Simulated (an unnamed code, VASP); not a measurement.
## AlGaN2 (random wurtzite alloy of AlN and GaN): VASP beside the unnamed code

One calculation is typed for both programs; each brings its own data sets. How far apart do they land? Of the first pair: The structure shown is the start of the unnamed-code relaxation below; VASP solves that cell, so the two are compared at the walk's first step.

Main program and level: unnamed code; plane waves, with VASP 6.6.1 beside it; PBE.

**1. The structure**

The cell holds 72 atoms: 18 Ga, 36 N and 18 Al. Its edges and angles: a = 9.451 Å, b = 9.452 Å, c = 10.167 Å, α = 90.0°, β = 90.0°, γ = 120.0°. It derives from AlN (wurtzite), repeated 3×3×2. Wurtzite AlN, 3 x 3 x 2 conventional cells, 18 of 36 Al sites given to Ga at random (x = 0.500), lattice by Vegard's rule (a = 3.151 A, c = 5.083 A); (so at first; earlier steps may have moved the atoms), displaced by a Gaussian of 0.02 A.

As a file:

```xyz
72
Lattice="9.4515 0.0000 0.0000 -4.7257 8.1852 0.0000 0.0000 0.0000 10.1670" Properties=species:S:1:pos:R:3 pbc="T T T"
Ga    0.0067    0.0173    0.0108
Ga    0.0060    0.0132    5.0746
Ga   -1.5796    2.7646    5.0474
Ga    6.2738    5.4429   10.1400
Ga    6.2572    5.4343    5.1097
Ga   -3.1241    7.2858    7.6159
Ga   -1.5630    8.1694    5.1043
Ga    1.5942    2.7470    5.1055
Ga   -0.0345    5.4547   10.1554
Ga    0.0066    7.2982    7.6132
Ga    6.3202    0.0281    0.0183
Ga    6.3150    1.8206    2.5249
Ga    6.2943    0.0311    5.1102
Ga    6.3529    1.8053    7.6609
Ga    4.7137    2.7227    5.0512
Ga    3.1406    5.4554    0.0162
Ga    3.1482    7.2558    2.5359
Ga    3.1413    7.2820    7.6124
N    -0.0149    1.8425    0.6163
N     9.4134    0.0129    3.1425
N    -0.0258    1.8372    5.7001
N     0.0060    0.0386    8.2281
N    -1.6196    4.5205    0.6145
N     7.8592    2.7385    3.1617
N    -1.5795    4.5409    5.7074
N     7.8641    2.7418    8.2305
N    -3.1470    7.2651    0.5951
N     6.2805    5.4398    3.1475
N    -3.1461    7.2741    5.7182
N    -3.1515    5.4868    8.2085
N     3.1736    1.8231    0.6065
N    -1.5948    8.1756    3.1727
N     3.1679    1.7954    5.6767
N     3.1355    0.0002    8.2586
N     1.5744    4.5695    0.6264
N     1.5690    2.7570    3.1842
N     1.5946    4.6016    5.6924
N     1.5858    2.7479    8.2069
N    -0.0010    7.2752    0.6624
N    -0.0142    5.4556    3.1490
N    -0.0305    7.2704    5.7115
N     0.0199    5.4817    8.2299
N     6.3146    1.8430    0.5802
N     1.5996    8.1700    3.1730
N     6.2602    1.8485    5.7223
N     6.3019    0.0287    8.2397
N     4.7160    4.5486    0.6361
N     4.7390    2.7224    3.1413
N     4.7297    4.5689    5.7044
N     4.7162    2.7138    8.2526
N     3.1535    7.3351    0.6101
N     3.1694    5.4484    3.1520
N     3.1759    7.2692    5.6579
N     3.1319    5.4488    8.2382
Al   -0.0002    1.8184    2.5226
Al   -0.0129    1.8332    7.5972
Al    7.8557    2.7534    0.0046
Al   -1.5935    4.5398    2.5265
Al   -1.5998    4.5192    7.6244
Al   -3.1697    7.2793    2.5804
Al    3.1822    0.0086    0.0056
Al    3.1488    1.8585    2.5232
Al    3.1596    1.8172    7.6155
Al    1.6109    2.7223   10.1609
Al    1.5860    4.5209    2.5324
Al    1.6151    4.5802    7.6444
Al   -0.0135    7.2534    2.5425
Al   -0.0044    5.4478    5.0861
Al    4.7183    2.7259   10.1492
Al    4.7080    4.5304    2.5330
Al    4.7079    4.5418    7.6138
Al    3.1786    5.4097    5.1126
```

**2. The unnamed code: relaxation, PBE**

The unnamed code runs on its PAW soft_1 files.

The two programs are compared at the cell with which this relaxation starts, whose forces are those of its first step.

input.yaml reads:

```yaml
crystal:
  lattice:
    - [9.4515, 0.0, 0.0]
    - [-4.72575, 8.18524, 0.0]
    - [0.0, 0.0, 10.167]
  atoms:
    - { symbol: Ga, position: [0.00176, 0.00211, 0.00106] }
    - { symbol: "N", position: [0.11097, 0.2251, 0.06062] }
    - { symbol: Al, position: [0.11106, 0.22216, 0.24812] }
    - { symbol: "N", position: [0.99676, 0.00158, 0.30909] }
    - { symbol: Ga, position: [0.00144, 0.00161, 0.49912] }
    - { symbol: "N", position: [0.10949, 0.22445, 0.56065] }
    - { symbol: Al, position: [0.11061, 0.22396, 0.74724] }
    - { symbol: "N", position: [0.00299, 0.00472, 0.80929] }
    - { symbol: Al, position: [0.99935, 0.33638, 0.00045] }
    - { symbol: "N", position: [0.10478, 0.55228, 0.06044] }
    - { symbol: Al, position: [0.10872, 0.55463, 0.2485] }
    - { symbol: "N", position: [0.99881, 0.33457, 0.31098] }
    - { symbol: Ga, position: [0.00175, 0.33776, 0.49645] }
    - { symbol: "N", position: [0.11027, 0.55477, 0.56137] }
    - { symbol: Al, position: [0.1068, 0.55212, 0.74992] }
    - { symbol: "N", position: [0.99953, 0.33497, 0.80953] }
    - { symbol: Ga, position: [0.99627, 0.66497, 0.99734] }
    - { symbol: "N", position: [0.11083, 0.88759, 0.05853] }
    - { symbol: Al, position: [0.1093, 0.88932, 0.2538] }
    - { symbol: "N", position: [0.99679, 0.66459, 0.30958] }
    - { symbol: Ga, position: [0.99399, 0.66391, 0.50258] }
    - { symbol: "N", position: [0.11147, 0.88868, 0.56243] }
    - { symbol: Ga, position: [0.11451, 0.89011, 0.74908] }
    - { symbol: "N", position: [0.00173, 0.67033, 0.80737] }
    - { symbol: Al, position: [0.33721, 0.00105, 0.00055] }
    - { symbol: "N", position: [0.44714, 0.22273, 0.05965] }
    - { symbol: Al, position: [0.44668, 0.22706, 0.24818] }
    - { symbol: "N", position: [0.33067, 0.99882, 0.31206] }
    - { symbol: Ga, position: [0.33366, 0.99806, 0.50205] }
    - { symbol: "N", position: [0.44485, 0.21935, 0.55835] }
    - { symbol: Al, position: [0.4453, 0.22201, 0.74904] }
    - { symbol: "N", position: [0.33176, 2.0e-05, 0.81229] }
    - { symbol: Al, position: [0.33673, 0.33259, 0.9994] }
    - { symbol: "N", position: [0.44571, 0.55826, 0.06161] }
    - { symbol: Al, position: [0.44396, 0.55232, 0.24908] }
    - { symbol: "N", position: [0.33442, 0.33683, 0.31319] }
    - { symbol: Ga, position: [0.33647, 0.3356, 0.50216] }
    - { symbol: "N", position: [0.4498, 0.56218, 0.55989] }
    - { symbol: Al, position: [0.45067, 0.55957, 0.75188] }
    - { symbol: "N", position: [0.33564, 0.33571, 0.80721] }
    - { symbol: Ga, position: [0.32955, 0.66641, 0.99886] }
    - { symbol: "N", position: [0.4443, 0.88882, 0.06515] }
    - { symbol: Al, position: [0.44165, 0.88615, 0.25007] }
    - { symbol: "N", position: [0.33176, 0.66652, 0.30973] }
    - { symbol: Al, position: [0.33231, 0.66556, 0.50026] }
    - { symbol: "N", position: [0.44089, 0.88823, 0.56177] }
    - { symbol: Ga, position: [0.44651, 0.89163, 0.74881] }
    - { symbol: "N", position: [0.33696, 0.6697, 0.80947] }
    - { symbol: Ga, position: [0.67041, 0.00343, 0.0018] }
    - { symbol: "N", position: [0.78069, 0.22516, 0.05707] }
    - { symbol: Ga, position: [0.77936, 0.22243, 0.24834] }
    - { symbol: "N", position: [0.66831, 0.99814, 0.31209] }
    - { symbol: Ga, position: [0.66786, 0.0038, 0.50263] }
    - { symbol: "N", position: [0.77527, 0.22583, 0.56283] }
    - { symbol: Ga, position: [0.78244, 0.22056, 0.75351] }
    - { symbol: "N", position: [0.66852, 0.00351, 0.81044] }
    - { symbol: Al, position: [0.66573, 0.33303, 0.99825] }
    - { symbol: "N", position: [0.77682, 0.55571, 0.06257] }
    - { symbol: Al, position: [0.77486, 0.55348, 0.24914] }
    - { symbol: "N", position: [0.6677, 0.3326, 0.30897] }
    - { symbol: Ga, position: [0.66504, 0.33264, 0.49682] }
    - { symbol: "N", position: [0.77951, 0.55819, 0.56107] }
    - { symbol: Al, position: [0.77555, 0.55488, 0.74887] }
    - { symbol: "N", position: [0.66476, 0.33155, 0.8117] }
    - { symbol: Ga, position: [0.66553, 0.66649, 0.00159] }
    - { symbol: "N", position: [0.78172, 0.89614, 0.06001] }
    - { symbol: Ga, position: [0.77632, 0.88645, 0.24942] }
    - { symbol: "N", position: [0.66815, 0.66564, 0.31002] }
    - { symbol: Al, position: [0.66676, 0.66091, 0.50286] }
    - { symbol: "N", position: [0.78007, 0.88809, 0.5565] }
    - { symbol: Ga, position: [0.77718, 0.88965, 0.74874] }
    - { symbol: "N", position: [0.66421, 0.66569, 0.81029] }
kpoints:
  mp_grid: { grid: [1, 1, 1] }
hamiltonian:
  xc: pbe
  pseudopotentials: { kind: paw, paw: { folder: soft_1 } }
scf:
  occupations: { method: fixed }
output:
  forces: true
relax:
  f_tol: 0.05
  max_steps: 150
  cell: {}
```

Run with:

```bash
$ dft run input.yaml --threads 4 --pin off --max-ram 8192MiB --backend cpu --events-out ev --progress --plain --runs-dir out
```

Numbers of over 12 decimals in the logs are rounded to 6 here.

Log:

```text
Engine: dft, aarch64-unknown-linux-gnu
Pseudopotentials: kind: paw
Pseudopotential: Ga, paw, valence charge 13, recommended cutoff 420 eV (normal), soft_1/Ga.paw
Pseudopotential: N, paw, valence charge 5, recommended cutoff 420 eV (normal), soft_1/N.paw
Pseudopotential: Al, paw, valence charge 3, recommended cutoff 420 eV (normal), soft_1/Al.paw
Functional definition: PBE
  parameter kappa = 0.804
  parameter beta = 0.066725
  exchange = pbe_x(kappa = kappa, mu = beta*pi^2/3)
  correlation = pbe_c(beta = beta)
Crystal: 72 atoms, lattice volume = 786.548 Å³
Basis set: ecut = 420 eV, 15357 PW (Γ), exchange–correlation on 128×128×144 points (8 copies of the dense FFT grid, shifted against one another)
Bands: 306, of which v1, the nominal top of the filled ones, is band 234 counted from 1 (233 counted from 0)
Symmetry: 1 space group operations
Space group: P1 (ITA 1), of the structure as read, at distance tolerance 9.2e-5 Å
k-points: 1
Non-local potential: Ga, projectors of the file, l = 0: 2, l = 1: 2, l = 2: 3, l = 3: 1
Non-local potential: N, projectors of the file, l = 0: 2, l = 1: 2, l = 2: 1
Non-local potential: Al, projectors of the file, l = 0: 2, l = 1: 2, l = 2: 1
PAW form: soft (Blöchl's): semilocal exchange-correlation on the pseudo side does not see the compensation charge
PAW one-centre angular grid: Ga, 590 points (default); XC on 64 Gauss nodes
PAW one-centre angular grid: N, 110 points (default); XC on 64 Gauss nodes
PAW one-centre angular grid: Al, 110 points (default); XC on 64 Gauss nodes
Initial density: superposition of atomic densities (chi_scale 0.1, normalization cell, long waves kept (reshape's long-wave potential 0.46 eV rms))
Initial wavefunctions: pseudopotential atomic-orbital guess
Functional: x = pbe(κ = 0.804, μ = 0.219515), c = pbe(β = 0.066725)
SCF iter   1: F=—  HF=-91692.602325 eV  |F-HF|=—  |Δ(HF+E_count)|=         —  Δρ=1.30e-1  dr2=1.35e2  ethr=3.10e-3  ⟨swp⟩=4.0  Hψ=834  notcnv=0  defer=70
preconditioner: auto → Resta (q_TF=auto, 2.502 Å⁻¹)  ε∞=4.0  [insulator: Δε(μ)=3.869 eV  Ē_g=16.546 eV  n_scr=212 (ndim 8)  ℏωp=28.6 eV  f_vac=0.000  ε∞_Penn≈4.0]
SCF iter   2: F=—  HF=-91655.465295 eV  |F-HF|=—  |Δ(HF+E_count)|=    3.71e1  Δρ=4.88e-2  dr2=1.21e1  ethr=3.10e-3  ⟨swp⟩=3.0  Hψ=563  notcnv=0  defer=65
SCF iter   3: F=—  HF=-91652.904054 eV  |F-HF|=—  |Δ(HF+E_count)|=    2.56e0  Δρ=2.17e-2  dr2=2.72e0  ethr=2.60e-3  ⟨swp⟩=2.0  Hψ=248  notcnv=0  defer=68
automatic band count: iteration 3 solves 304 bands in place of 306: the levels show a gap, and the empty bands left out lie too high to hold charge; the band table lists the bands solved (type scf.n_extra_bands for more)
SCF iter   4: F=—  HF=-91652.561055 eV  |F-HF|=—  |Δ(HF+E_count)|=   3.43e-1  Δρ=2.95e-3  dr2=5.79e-2  ethr=5.82e-4  ⟨swp⟩=4.0  Hψ=552  notcnv=0  defer=68
SCF iter   5: F=—  HF=-91652.611733 eV  |F-HF|=—  |Δ(HF+E_count)|=   5.07e-2  Δρ=2.42e-3  dr2=2.76e-2  ethr=1.24e-5  ⟨swp⟩=3.0  Hψ=477  notcnv=0  defer=68
SCF iter   6: F=—  HF=-91652.602221 eV  |F-HF|=—  |Δ(HF+E_count)|=   9.51e-3  Δρ=4.11e-4  dr2=1.25e-3  ethr=5.90e-6  ⟨swp⟩=2.0  Hψ=476  notcnv=0  defer=68
SCF iter   7: F=—  HF=-91652.602780 eV  |F-HF|=—  |Δ(HF+E_count)|=   5.59e-4  Δρ=1.79e-4  dr2=2.47e-4  ethr=2.66e-7  ⟨swp⟩=2.0  Hψ=476  notcnv=0  defer=68
SCF iter   8: F=—  HF=-91652.602917 eV  |F-HF|=—  |Δ(HF+E_count)|=   1.37e-4  Δρ=9.73e-5  dr2=7.76e-5  ethr=5.28e-8  ⟨swp⟩=2.0  Hψ=474  notcnv=0  defer=64
SCF iter   9: F=—  HF=-91652.603027 eV  |F-HF|=—  |Δ(HF+E_count)|=   1.10e-4  Δρ=2.36e-5  dr2=4.15e-6  ethr=1.66e-8  ⟨swp⟩=2.0  Hψ=504  notcnv=0  defer=64
SCF iter  10: F=—  HF=-91652.603031 eV  |F-HF|=—  |Δ(HF+E_count)|=   3.97e-6  Δρ=1.33e-5  dr2=1.35e-6  ethr=8.88e-10  ⟨swp⟩=2.0  Hψ=474  notcnv=0  defer=64
SCF iter  11: F=-91652.603030 eV  HF=-91652.603030 eV  |F-HF|=4.31e-8  |Δ(HF+E_count)|=   2.01e-7  Δρ=2.83e-6  dr2=4.25e-8  ethr=2.14e-11  ⟨swp⟩=2.0  Hψ=1015  notcnv=0
SCF 1 converged in 11 iterations: F = -91652.603030 eV  dr2 = 4.25e-8
  greatest PAW one-centre occupation: 0.996 electrons in one spin orbital (limit 2), on the Ga atom at site 22 (counted from 0), in its partial waves of l = 2
relax step   1: F+E_penalty+E_count = -91652.60303037 eV  Δ(F+E_penalty+E_count) = +0.000e0 eV  max|allowed force component| = 1.740e0 eV/Å  Δτ_max = 0.0000 Å  P = +5.469 GPa  Ω = 786.548 Å³  (11 SCF iters, dr2 threshold 1.00e-7 eV, accepted)
Crystal: 72 atoms, lattice volume = 798.409 Å³
Basis set: ecut = 420 eV, 15613 PW (Γ), exchange–correlation on 128×128×144 points (8 copies of the dense FFT grid, shifted against one another)
Initial density: handed on by an earlier stage of this run
Initial wavefunctions: those handed on with the density
iter 1 solved again at ethr=9.82e-5 eV; its pass at ethr=3.10e-3 eV (dr2=4.60e-1 eV) is discarded
[...]
atom  32  N      0.00012915     0.00040401    -0.00001875
  atom  33  Al    -0.00039243     0.00048083     0.00051497
  atom  34  N     -0.00007258    -0.00042818    -0.00002914
  atom  35  Al     0.00026105     0.00006374    -0.00060111
  atom  36  N      0.00010615     0.00038317     0.00020239
  atom  37  Ga     0.00006293    -0.00014688     0.00001783
  atom  38  N     -0.00009890    -0.00002903     0.00052089
  atom  39  Al    -0.00027029     0.00005266    -0.00041010
  atom  40  N      0.00035350     0.00016338    -0.00022037
  atom  41  Ga    -0.00026052    -0.00016219    -0.00005134
  atom  42  N     -0.00029282     0.00010790     0.00020257
  atom  43  Al     0.00046342    -0.00021511    -0.00028278
  atom  44  N     -0.00005161     0.00014079     0.00035108
  atom  45  Al    -0.00015711     0.00024337    -0.00013173
  atom  46  N     -0.00009411    -0.00076446     0.00003901
  atom  47  Ga    -0.00045054     0.00003575    -0.00023215
  atom  48  N      0.00038206    -0.00015038     0.00012627
  atom  49  Ga     0.00002343    -0.00027022    -0.00002221
  atom  50  N     -0.00010179     0.00045007     0.00030487
  atom  51  Ga     0.00003859     0.00000408    -0.00006952
  atom  52  N     -0.00011162     0.00007613     0.00018617
  atom  53  Ga     0.00011130    -0.00003149    -0.00008791
  atom  54  N     -0.00019187    -0.00009365     0.00052323
  atom  55  Ga    -0.00048656    -0.00019830    -0.00023097
[...]
atom  65  Ga    -0.00003491    -0.00078719    -0.00021708
  atom  66  N      0.00008108     0.00044542     0.00015907
  atom  67  Ga    -0.00035481    -0.00072299     0.00010908
  atom  68  N     -0.00007669    -0.00035489     0.00012805
  atom  69  Al     0.00025906     0.00025450    -0.00016409
  atom  70  N      0.00010778    -0.00076656     0.00029416
  atom  71  Ga     0.00000651     0.00034196    -0.00047402
  atom  72  N     -0.00011657    -0.00052935     0.00046144
  max |Σ_I F_I| component: 6.64e-5 eV/Å
--- Stress (GPa, compression-positive) ---
       -0.002614       0.000200      -0.000129
        0.000200      -0.004124       0.000061
       -0.000130       0.000042       0.001010
  P = ⅓ Tr σ = -0.0019 GPa (-0.019 kbar)
--- Relaxed structure (5 steps of the walk, 5 accepted, 2 SCFs on fresh bases) ---
  F+E_penalty+E_count = -91654.55001022 eV   max|allowed force component| = 9.665e-4 eV/Å   (the final SCF, on the basis selected at the relaxed cell)
  cell:  # Å, volume = 806.3759 Å³
    - [9.542716, 5.2227621535616506e-5, 4.846291415235462e-5]
    - [-4.771313, 8.263108, -3.918626897199776e-5]
    - [5.213166673935243e-5, -1.8575579035533044e-5, 10.226353]
  atoms:
    - { symbol: Ga, position: [0.00256205, 0.00264091, 0.000439245] }
    - { symbol: N, position: [0.114687, 0.229108, 0.060863] }
    - { symbol: Al, position: [0.113548, 0.224487, 0.248030] }
    - { symbol: N, position: [1.006695, 0.00447854, 0.305010] }
    - { symbol: Ga, position: [0.00118604, 0.0021054, 0.498267] }
    - { symbol: N, position: [0.111996, 0.223428, 0.566931] }
    - { symbol: Al, position: [0.113920, 0.225961, 0.753527] }
    - { symbol: N, position: [0.00285159, 0.00615888, 0.808564] }
    - { symbol: Al, position: [1.001942, 0.335136, 0.00061713] }
    - { symbol: N, position: [0.108769, 0.550709, 0.064524] }
    - { symbol: Al, position: [0.112734, 0.556962, 0.250707] }
    - { symbol: N, position: [1.006008, 0.336401, 0.306647] }
    - { symbol: Ga, position: [0.00255464, 0.335321, 0.499639] }
    - { symbol: N, position: [0.117026, 0.559226, 0.563295] }
    - { symbol: Al, position: [0.111509, 0.555034, 0.750808] }
    - { symbol: N, position: [1.006653, 0.337720, 0.813063] }
    - { symbol: Ga, position: [0.999465, 0.665312, 1.000940] }
    - { symbol: N, position: [0.116155, 0.891291, 0.062579] }
    - { symbol: Al, position: [0.112212, 0.889378, 0.249204] }
    - { symbol: N, position: [0.999788, 0.666884, 0.304349] }
    - { symbol: Ga, position: [0.999478, 0.665964, 0.498799] }
    - { symbol: N, position: [0.111875, 0.889539, 0.559099] }
    - { symbol: Ga, position: [0.112509, 0.889711, 0.750835] }
    - { symbol: N, position: [-0.00292954, 0.661071, 0.807106] }
    - { symbol: Al, position: [0.334326, 0.00202692, 0.00305249] }
    - { symbol: N, position: [0.444432, 0.223346, 0.058961] }
    - { symbol: Al, position: [0.443540, 0.223070, 0.247211] }
    - { symbol: N, position: [0.333914, 1.001784, 0.303405] }
    - { symbol: Ga, position: [0.334480, 1.001852, 0.497305] }
    - { symbol: N, position: [0.443929, 0.222373, 0.567866] }
    - { symbol: Al, position: [0.444292, 0.224445, 0.755192] }
    - { symbol: N, position: [0.336455, 0.00593387, 0.816110] }
    - { symbol: Al, position: [0.333836, 0.333972, 1.001323] }
    - { symbol: N, position: [0.441758, 0.550467, 0.065289] }
    - { symbol: Al, position: [0.443803, 0.555277, 0.252378] }
    - { symbol: N, position: [0.333316, 0.332975, 0.305661] }
    - { symbol: Ga, position: [0.334205, 0.334865, 0.500270] }
    - { symbol: N, position: [0.446734, 0.561329, 0.561360] }
    - { symbol: Al, position: [0.443215, 0.554038, 0.749822] }
    - { symbol: N, position: [0.334062, 0.335196, 0.812198] }
    - { symbol: Ga, position: [0.332563, 0.665566, 1.000980] }
    - { symbol: N, position: [0.440886, 0.890831, 0.063830] }
    - { symbol: Al, position: [0.441809, 0.887496, 0.250466] }
    - { symbol: N, position: [0.333240, 0.666808, 0.310819] }
    - { symbol: Al, position: [0.333552, 0.666135, 0.499801] }
    - { symbol: N, position: [0.440841, 0.883957, 0.556980] }
    - { symbol: Ga, position: [0.442088, 0.888388, 0.749390] }
    - { symbol: N, position: [0.330958, 0.661465, 0.807687] }
    - { symbol: Ga, position: [0.665262, 0.000995354, 0.000187381] }
[...]
- { symbol: Ga, position: [0.778593, 0.224875, 0.246967] }
[...]
- { symbol: Ga, position: [0.665762, -0.000307549, 0.498065] }
[...]
- { symbol: Ga, position: [0.779619, 0.226361, 0.752172] }
[...]
- { symbol: Al, position: [0.665304, 0.334275, 1.000700] }
    - { symbol: N, position: [0.774722, 0.550591, 0.064270] }
    - { symbol: Al, position: [0.776923, 0.555986, 0.250681] }
    - { symbol: N, position: [0.662749, 0.335885, 0.306422] }
    - { symbol: Ga, position: [0.665280, 0.334944, 0.499739] }
    - { symbol: N, position: [0.775333, 0.558807, 0.563596] }
    - { symbol: Al, position: [0.776591, 0.554718, 0.750702] }
    - { symbol: N, position: [0.663983, 0.337636, 0.813244] }
    - { symbol: Ga, position: [0.664577, 0.663596, -0.000591357] }
    - { symbol: N, position: [0.777449, 0.888133, 0.059358] }
    - { symbol: Ga, position: [0.777385, 0.886976, 0.250578] }
    - { symbol: N, position: [0.663314, 0.660432, 0.313154] }
    - { symbol: Al, position: [0.665042, 0.665283, 0.500692] }
    - { symbol: N, position: [0.775677, 0.884119, 0.555453] }
    - { symbol: Ga, position: [0.777946, 0.888010, 0.747978] }
    - { symbol: N, position: [0.663209, 0.661119, 0.806376] }
```

It took 45 s on 4 threads of Arm Neoverse V1, shared host; peak memory 0.98 GiB.

(Continued in part 2 of 2.)

[Lines on the potential files, build, host, timing and source positions are cut from VASP's logs without a mark.]

[Logs are printed without paths, hosts, clocks, repeated set-up lines and the standing remarks that a program may print on its own settings, such as how far it seeks lower states.]

[Hosts, paths, dates, database ids (printed as entryN), source tags and the programs' standing remarks are cut or masked in the printed files.]

[VASP runs that did not converge can be left out without a line of their own.]
